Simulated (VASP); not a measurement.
# Hg3BiP (Pm-3m) in VASP: notebook

Runs on Hg3BiP. Level: PBE. Tasks: single point.

Program: VASP 6.6.1. These are calculated values, not measurements. Logs are shortened: lines on timing, memory, paths and dates and some standing lists are left out, and cuts for length are marked.

### 1 The cell of the first run

Symmetry: Pm-3m, No. 221, cubic system. The conventional cell has a = 5.854 Å, b = 5.854 Å, c = 5.854 Å, α = 90.00°, β = 90.00°, γ = 90.00°. Within 5.4 Å of Bi (site symmetry m-3m) lie 12 Hg at 4.14 Å and 8 P at 5.07 Å. P (site symmetry m-3m) has 6 Hg at 2.93 Å within 3.9 Å. Hg (site symmetry 4/mmm) has 2 P at 2.93 Å within 3.9 Å.

### 2 Single point, PBE

INCAR reads:

```
  PREC = Accurate
  ENCUT = 500
  EDIFF = 1E-6
  ISMEAR = 0
  SIGMA = 0.05
  LREAL = False
  LASPH = True
  NELM = 120
  ALGO = Normal
  ISIF = 2
  LWAVE = False
  LCHARG = False
  GGA = PE
  NBANDS = 36
  GGA_COMPAT = False
```

KPOINTS reads:

```
regular mesh
0
Gamma
  4 4 4
```

POSCAR reads:

```
Hg3BiP
1.0
    5.8540194124      0.0000000000      0.0000000000
    0.0000000000      5.8540194124      0.0000000000
    0.0000000000      0.0000000000      5.8540194124
Bi P Hg
1 1 3
Direct
    0.0000000000      0.0000000000      0.0000000000
    0.5000000000      0.5000000000      0.5000000000
    0.5000000000      0.5000000000      0.0000000000
    0.5000000000      0.0000000000      0.5000000000
    0.0000000000      0.5000000000      0.5000000000
```

Potentials or basis: VASP PAW PBE potentials, release 64 (Bi_d, P, Hg).

Launch:

```console
cat potpaw_PBE.64/Bi_d/POTCAR potpaw_PBE.64/P/POTCAR potpaw_PBE.64/Hg/POTCAR > POTCAR
mpirun -np 1 vasp_std > vasp.out
```

OUTCAR:

```text
PREC = Accurate
   ENCUT = 500
   EDIFF = 1E-6
   ISMEAR = 0
   LREAL = False
   LASPH = True
   NELM = 120
   ISIF = 2
   GGA = PE

 ion  position               nearest neighbor table
   1  0.000  0.000  0.000-
   2  0.500  0.500  0.500-   3 2.93   4 2.93   5 2.93   3 2.93   4 2.93   5 2.93
   3  0.500  0.500  0.000-   2 2.93   2 2.93
   4  0.500  0.000  0.500-   2 2.93   2 2.93
   5  0.000  0.500  0.500-   2 2.93   2 2.93

  LATTYP: Found a simple cubic cell.
 ALAT       =     5.8540194124

  Lattice vectors:

 A1 = (   5.8540194124,   0.0000000000,   0.0000000000)
 A2 = (   0.0000000000,   5.8540194124,   0.0000000000)
 A3 = (   0.0000000000,   0.0000000000,   5.8540194124)

Analysis of symmetry for initial positions (statically):
=====================================================================
 Subroutine PRICEL returns:
 Original cell was already a primitive cell.

 Routine SETGRP: Setting up the symmetry group for a
 simple cubic supercell.

 Subroutine GETGRP returns: Found 48 space group operations
 (whereof 48 operations were pure point group operations)
 out of a pool of 48 trial point group operations.

The static configuration has the point symmetry O_h .

Analysis of symmetry for dynamics (positions and initial velocities):
=====================================================================
 Subroutine PRICEL returns:
 Original cell was already a primitive cell.

 Routine SETGRP: Setting up the symmetry group for a
 simple cubic supercell.

 Subroutine GETGRP returns: Found 48 space group operations
 (whereof 48 operations were pure point group operations)
 out of a pool of 48 trial point group operations.

The dynamic configuration has the point symmetry O_h .

 Subroutine INISYM returns: Found 48 space group operations
 (whereof 48 operations are pure point group operations),
 and found     1 'primitive' translations

----------------------------------------------------------------------------------------

                                     Primitive cell

  volume of cell :     200.6146

  direct lattice vectors                    reciprocal lattice vectors
     5.854019412  0.000000000  0.000000000     0.170822802  0.000000000  0.000000000
     0.000000000  5.854019412  0.000000000     0.000000000  0.170822802  0.000000000
     0.000000000  0.000000000  5.854019412     0.000000000  0.000000000  0.170822802

  length of vectors
     5.854019412  5.854019412  5.854019412     0.170822802  0.170822802  0.170822802

  position of ions in fractional coordinates (direct lattice)
     0.000000000  0.000000000  0.000000000
     0.500000000  0.500000000  0.500000000
     0.500000000  0.500000000  0.000000000
     0.500000000  0.000000000  0.500000000
     0.000000000  0.500000000  0.500000000

  ion indices of the primitive-cell ions
   primitive index   ion index
                 1           1
                 2           2
                 3           3
                 4           4
                 5           5

----------------------------------------------------------------------------------------

 KPOINTS: regular mesh

Automatic generation of k-mesh.
 Grid dimensions read from file:
 generate k-points for:    4    4    4

 Generating k-lattice:

  Cartesian coordinates                     Fractional coordinates (reciprocal lattice)
     0.042705701  0.000000000  0.000000000     0.250000000  0.000000000  0.000000000
     0.000000000  0.042705701  0.000000000     0.000000000  0.250000000  0.000000000
     0.000000000  0.000000000  0.042705701     0.000000000  0.000000000  0.250000000

  Length of vectors
     0.042705701  0.042705701  0.042705701

  Shift w.r.t. Gamma in fractional coordinates (k-lattice)
     0.000000000  0.000000000  0.000000000

 Subroutine IBZKPT returns following result:
 ===========================================

 Found     10 irreducible k-points:

 Following reciprocal coordinates:
            Coordinates               Weight
  0.000000  0.000000  0.000000      1.000000
  0.250000  0.000000  0.000000      6.000000
  0.500000  0.000000  0.000000      3.000000
  0.250000  0.250000  0.000000     12.000000
  0.500000  0.250000  0.000000     12.000000
  0.500000  0.500000  0.000000      3.000000
  0.250000  0.250000  0.250000      8.000000
  0.500000  0.250000  0.250000     12.000000
  0.500000  0.500000  0.250000      6.000000
  0.500000  0.500000  0.500000      1.000000
   k-points           NKPTS =     10   k-points in BZ     NKDIM =     10   number of bands    NBANDS=     36
   number of dos      NEDOS =    301   number of ions     NIONS =      5
   total plane-waves  NPLWV = 110592
   dimension x,y,z NGX =    48 NGY =   48 NGZ =   48
   dimension x,y,z NGXF=    96 NGYF=   96 NGZF=   96
   ions per type =               1   1   3
   NGX,Y,Z   is equivalent  to a cutoff of  13.63, 13.63, 13.63 a.u.
   NGXF,Y,Z  is equivalent  to a cutoff of  27.26, 27.26, 27.26 a.u.
 SYSTEM =  unknown system
   PREC   = accura    normal or accurate (medium, high low for compatibility)
   ISTART =      0    job   : 0-new  1-cont  2-samecut
   ICHARG =      2    charge: 1-file 2-atom 10-const
   ISPIN  =      1    spin polarized calculation?
   LNONCOLLINEAR =      F non collinear calculations
   LSORBIT =      F    spin-orbit coupling
   LASPH  =      T    aspherical Exc in radial PAW
   ENCUT  =  500.0 eV  36.75 Ry    6.06 a.u.  10.67 10.67 10.67*2*pi/ulx,y,z
   NELM   =    120;   NELMIN=  2; NELMDL= -5     # of ELM steps
   EDIFF  = 0.1E-05   stopping-criterion for ELM
   LREAL  =      F    real-space projection
   EDIFFG = 0.1E-04   stopping-criterion for IOM
   NSW    =      0    number of steps for IOM
   IBRION =     -1    ionic relax: 0-MD 1-quasi-New 2-CG
   NFREE  =      0    steps in history (QN), initial steepest desc. (CG)
   ISIF   =      2    stress and relaxation
   ISYM   =      2    0-nonsym 1-usesym 2-fastsym
   POTIM  = 0.5000    time-step for ionic-motion
   TEBEG  =    0.0;   TEEND  =   0.0 temperature during run
   PSTRESS=    0.0 pullay stress
   NELECT =      56.0000    total number of electrons
   NUPDOWN=      -1.0000    fix difference up-down
   EMIN   =  10.00;   EMAX   =-10.00  energy-range for DOS
   EFERMI =   0.00;   METHOD = LEGACY
   ISMEAR =     0;   SIGMA  =   0.05  broadening in eV -4-tet -1-fermi 0-gaus
   EFERMI_NEDOS =   21; number of points for ismear=-14 and -15
   IALGO  =     38    algorithm
   IMIX   =      4    mixing-type and parameters
     AMIX     =   0.40;   BMIX     =  1.00
     AMIX_MAG =   1.60;   BMIX_MAG =  1.00
  volume/ion in A,a.u.               =      40.12       270.76
  Fermi-wavevector in a.u.,A,eV,Ry     =   1.069917  2.021850 15.574888  1.144722
  Thomas-Fermi vector in A             =   2.205611
   LORBIT       =      0    0 simple, 1 ext, 2 COOP (PROOUT), +10 PAW based schemes
   GGA     = PE    functional components
   LHFCALC =     F    Hartree Fock is set to
   AEXX    =    0.0000 exact exchange contribution
   IVDW    =     0    specifies the selected vdW correction
   LEPSILON=     F    determine dielectric tensor
   LRPA    =     F    only Hartree local field effects (RPA)
 non-spin polarized calculation
 Gauss-broadening in eV      SIGMA  =   0.05
  energy-cutoff  :      500.00
  volume of cell :      200.61
 maximum number of plane-waves:      5112
 NGX is ok and might be reduce to    48
   NGX = 21   NGY = 21   NGZ = 21

 number of electron      55.9999995 magnetization

 Free energy of the ion-electron system (eV)
  ---------------------------------------------------
  ext. energy  EPLUGINS =         0.00000000
  ---------------------------------------------------
  free energy    TOTEN  =        -6.10218966 eV

  energy without entropy =       -6.08380185  energy(sigma->0) =       -6.09299575

 E-fermi :   0.7932     XC(G=0):  -8.1254

 val. band max:        0.7810143315   @ k =   0.0000   0.0000   0.0000
 cond. band min:       0.8296293018   @ k =   0.5000   0.2500   0.2500
 fundamental gap:      0.0486149703
 Fermi energy:         0.7932342762

 k-point     1 :       0.0000    0.0000    0.0000
  band No.  band energies     occupation
      1     -21.6590      2.00000
      2     -21.6590      2.00000
      3     -21.6590      2.00000
      4     -21.6589      2.00000
      5     -21.6589      2.00000
      6      -9.5479      2.00000
[... 28 lines left out ...]
     35       6.1630      0.00000
     36       6.1630      0.00000

 k-point     2 :       0.2500    0.0000    0.0000
  band No.  band energies     occupation
      1     -21.6591      2.00000
      2     -21.6591      2.00000
      3     -21.6590      2.00000
      4     -21.6589      2.00000
      5     -21.6588      2.00000
      6      -9.4409      2.00000
[... 28 lines left out ...]
     35       5.1883      0.00000
     36       5.6522      0.00000

 k-point     3 :       0.5000    0.0000    0.0000
  band No.  band energies     occupation
      1     -21.6590      2.00000
      2     -21.6590      2.00000
      3     -21.6590      2.00000
      4     -21.6589      2.00000
      5     -21.6587      2.00000
      6      -9.3056      2.00000
[... 28 lines left out ...]
     35       4.7356      0.00000
     36       5.1090      0.00000

 k-point     4 :       0.2500    0.2500    0.0000
  band No.  band energies     occupation
      1     -21.6591      2.00000
      2     -21.6590      2.00000
      3     -21.6590      2.00000
      4     -21.6588      2.00000
      5     -21.6587      2.00000
      6      -9.3353      2.00000
[... 28 lines left out ...]
     35       5.0705      0.00000
     36       5.4998      0.00000

 k-point     5 :       0.5000    0.2500    0.0000
  band No.  band energies     occupation
      1     -21.6591      2.00000
      2     -21.6591      2.00000
      3     -21.6590      2.00000
      4     -21.6588      2.00000
      5     -21.6586      2.00000
      6      -9.2020      2.00000
[... 28 lines left out ...]
     35       4.8963      0.00000
     36       5.2074      0.00000

 k-point     6 :       0.5000    0.5000    0.0000
  band No.  band energies     occupation
      1     -21.6591      2.00000
      2     -21.6591      2.00000
      3     -21.6591      2.00000
      4     -21.6588      2.00000
      5     -21.6586      2.00000
      6      -9.0855      2.00000
[... 28 lines left out ...]
     35       5.2978      0.00000
     36       5.9432      0.00000

 k-point     7 :       0.2500    0.2500    0.2500
  band No.  band energies     occupation
      1     -21.6591      2.00000
      2     -21.6591      2.00000
      3     -21.6591      2.00000
      4     -21.6587      2.00000
      5     -21.6587      2.00000
      6      -9.2298      2.00000
[... 28 lines left out ...]
     35       6.1962      0.00000
     36       6.1962      0.00000

 k-point     8 :       0.5000    0.2500    0.2500
  band No.  band energies     occupation
      1     -21.6591      2.00000
      2     -21.6591      2.00000
      3     -21.6591      2.00000
      4     -21.6587      2.00000
      5     -21.6586      2.00000
      6      -9.0926      2.00000
[... 28 lines left out ...]
     35       5.6635      0.00000
     36       5.7295      0.00000

 k-point     9 :       0.5000    0.5000    0.2500
  band No.  band energies     occupation
      1     -21.6591      2.00000
      2     -21.6591      2.00000
      3     -21.6591      2.00000
      4     -21.6587      2.00000
      5     -21.6586      2.00000
      6      -9.0494      2.00000
[... 28 lines left out ...]
     35       5.2827      0.00000
     36       5.9585      0.00000

 k-point    10 :       0.5000    0.5000    0.5000
  band No.  band energies     occupation
      1     -21.6591      2.00000
      2     -21.6591      2.00000
      3     -21.6591      2.00000
      4     -21.6585      2.00000
      5     -21.6585      2.00000
      6      -9.0456      2.00000
[... 28 lines left out ...]
     35       4.9950      0.00000
     36       5.9745      0.00000

------------------------ aborting loop because EDIFF is reached ----------------------------------------

  FORCE on cell =-STRESS in cart. coord.  units (eV):
  Direction    XX          YY          ZZ          XY          YZ          ZX
  --------------------------------------------------------------------------------------
  -------------------------------------------------------------------------------------
  Total       -6.4942194     -6.4942194     -6.4942194     -0.0000000     -0.0000000      0.0000000
  in kB      -51.8650811    -51.8650811    -51.8650811     -0.0000000     -0.0000000      0.0000000
  external PRESSURE =     -51.8650811 kB  Pullay stress =       0.0000000 kB

 VOLUME and BASIS-vectors are now :
 -----------------------------------------------------------------------------
  energy-cutoff  :      500.00
  volume of cell :      200.61
      direct lattice vectors                 reciprocal lattice vectors
     5.854019412  0.000000000  0.000000000     0.170822802  0.000000000  0.000000000
     0.000000000  5.854019412  0.000000000     0.000000000  0.170822802  0.000000000
     0.000000000  0.000000000  5.854019412     0.000000000  0.000000000  0.170822802

 POSITION                                       TOTAL-FORCE (eV/Angst)
 -----------------------------------------------------------------------------------
      0.00000      0.00000      0.00000         0.000000      0.000000      0.000000
      2.92701      2.92701      2.92701         0.000000      0.000000      0.000000
      2.92701      2.92701      0.00000         0.000000      0.000000      0.000000
      2.92701      0.00000      2.92701         0.000000      0.000000      0.000000
      0.00000      2.92701      2.92701         0.000000      0.000000      0.000000
 -----------------------------------------------------------------------------------
    total drift:                                0.000000      0.000000     -0.000000

  FREE ENERGIE OF THE ION-ELECTRON SYSTEM (eV)
  ---------------------------------------------------
  free  energy   TOTEN  =        -6.1021896565 eV

  energy  without entropy=       -6.0838018459  energy(sigma->0) =       -6.09299575
```

It took 74 s on 1 thread of Intel Xeon 8481C, shared host; peak memory 0.35 GiB.

What came out:

```yaml
Free_energy: -6.1022 eV
Pressure: -5.2 GPa
Band_gap_on_the_k_mesh: zero (bands 28 and 29 overlap by 0.08 eV)
```

Caveat: the cell stands under tension; spin-orbit coupling is left out, which moves the levels of the heavy elements.

### 3 Single point, PBE

This run uses another cell than the first one, of 41.92 Å³/atom.

INCAR reads:

```
  ALGO = Normal
  EDIFF = 1E-6
  ENCUT = 500
  GGA = PE
  GGA_COMPAT = False
  ISIF = 2
  ISMEAR = 0
  LASPH = True
  LCHARG = False
  LREAL = False
  LWAVE = False
  NBANDS = 36
  NELM = 120
  PREC = Accurate
  SIGMA = 0.05
```

KPOINTS reads:

```
k-points
0
Gamma
  4 4 4
```

POSCAR: that of step 2 with these lines changed.

```diff
@@ -2,5 +2,5 @@
 1.0
-    5.8540194124      0.0000000000      0.0000000000
-    0.0000000000      5.8540194124      0.0000000000
-    0.0000000000      0.0000000000      5.8540194124
+    5.9400000000      0.0000000000      0.0000000000
+    0.0000000000      5.9400000000      0.0000000000
+    0.0000000000      0.0000000000      5.9400000000
 Bi P Hg
```

Potentials or basis: VASP PAW PBE potentials, release 64 (Bi_d, P, Hg).

Launch:

```console
cat potpaw_PBE.64/Bi_d/POTCAR potpaw_PBE.64/P/POTCAR potpaw_PBE.64/Hg/POTCAR > POTCAR
mpirun -np 1 vasp_std > vasp.out
```

It took 68 s on 1 thread of Intel Xeon 8481C, shared host; peak memory 0.35 GiB.

Results (log left out):

```
Free energy            : -5.8159 eV
Pressure               : -5.1 GPa
Band gap on the k mesh : zero (bands 28 and 29 overlap by 0.07 eV)
```

Levels at points of the mesh, in eV from the Fermi level:
```csv
k point,band 24,band 25,band 26,band 27,band 28,band 29,band 30,band 31,band 32,band 33
"(0.00, 0.00, 0.00)",-2.20,-2.20,-2.12,-2.12,-2.12,-0.01,-0.01,-0.01,4.69,4.69
"(0.50, 0.00, 0.00)",-2.90,-2.14,-1.82,-1.82,-0.04,-0.04,0.93,1.86,3.22,3.62
"(0.50, 0.50, 0.00)",-3.96,-2.37,-1.61,-0.04,-0.04,0.25,1.38,2.09,2.09,3.18
"(0.50, 0.50, 0.50)",-3.63,-3.63,-1.00,-1.00,-1.00,2.00,2.00,2.00,3.75,3.75
```

Caveat: the cell stands under tension; spin-orbit coupling is left out, which moves the levels of the heavy elements.

The gap in the log of VASP goes by the Fermi energy; the results here count the filled bands.